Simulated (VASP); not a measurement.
VASP runs on Pb (fcc) share one base input (PBE GGA, plane waves, VASP's PBE PAW potentials (set 64)) and change the settings named in each case.

### POSCAR
```
Pb
1
    0.0000000000     2.5422660000     2.4744460000
    2.4550720000     0.0000000000     2.4744460000
    2.4550720000     2.5422660000     0.0000000000
Pb
1
Direct
  0.0000000000   0.0000000000   0.0000000000
```

**INCAR**
```
ISMEAR  =  1   # Methfessel-Paxton
PREC  =  Accurate
SIGMA  =  0.1   # width (eV)
GGA  =  PE   # PBE
ISIF  =  2
ALGO  =  Normal
LWAVE  =  F
LCHARG  =  F
LMAXMIX  =  4
EDIFF  =  1E-6   # SCF stop (eV)
SYSTEM  =  Pb
NELM  =  100   # most electronic steps
ENCUT  =  400   # plane-wave cut-off (eV)
LASPH  =  T   # aspherical one-centre terms
LREAL  =  F   # projection in real space or not
```

File KPOINTS:
```
Automatic mesh
0
Gamma
11 11 11
0 0 0
```

POTCAR, in this order: Pb_d (PBE.64 set). Program: vasp_std.

| change | E(σ→0) (eV/atom) | plane waves |
|---|---|---|
| base run | -3.5601 | 571 |
| PREC = Low | … | 571 |
| PREC = Normal | -3.5601 | 571 |
| PREC = Single | -3.5602 | 571 |
| ADDGRID = .TRUE. | -3.5601 | 571 |
| LASPH = .FALSE. | -3.5601 | 571 |
| LREAL = Auto | -3.5595 | 571 |

Task: Fill in the missing entries.

Result: 
- PREC = Low, E(σ→0) (eV/atom): -3.5624

Unless said otherwise, spin-orbit coupling is left out, though it shifts the bands of the heavy elements here.

Left out are runs that ran out of time, are held back, or changed the cell or the kind of run, fixed moments of cells without a moment, rows past the twelfth, gaps on odd meshes, pressures of charged cells and columns that move by less than the noise.

The compound is Pb in the fcc structure. The cell was not relaxed at this level, it is distorted from the ideal structure.
